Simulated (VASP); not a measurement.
Consider the following.

```
CELL_PARAMETERS angstrom
      0.00000     2.29357     2.29357
      2.29357     0.00000     2.29357
      2.29357     2.29357     0.00000
ATOMIC_POSITIONS crystal
  Zr 0.00000 0.00000 0.00000
  N  0.50000 0.50000 0.50000
```

All values below come from r2SCAN meta-GGA, VASP's PBE PAW potentials (set 64) (plane waves; VASP 6.6.1). Run with 520 eV cut-off, 14×14×14 Γ-centred mesh, first-order Methfessel-Paxton smearing of 0.10 eV, potentials Zr_sv N.

### Question
The job: ZrN (rock salt), 2 atoms, r2SCAN, static run, 520 eV, 14×14×14 Γ-centred mesh. Roughly how much core time does it take on a busy server core?

### Answer
About 2 core-minutes (one run on a shared machine, a rough figure). It had 104 irreducible k-points, 12 bands, up to 663 plane waves and 24 electronic steps.

The compound is ZrN in the rock salt structure. It was relaxed first. The electron count is odd and the run is not spin-polarised, which forces a metal.
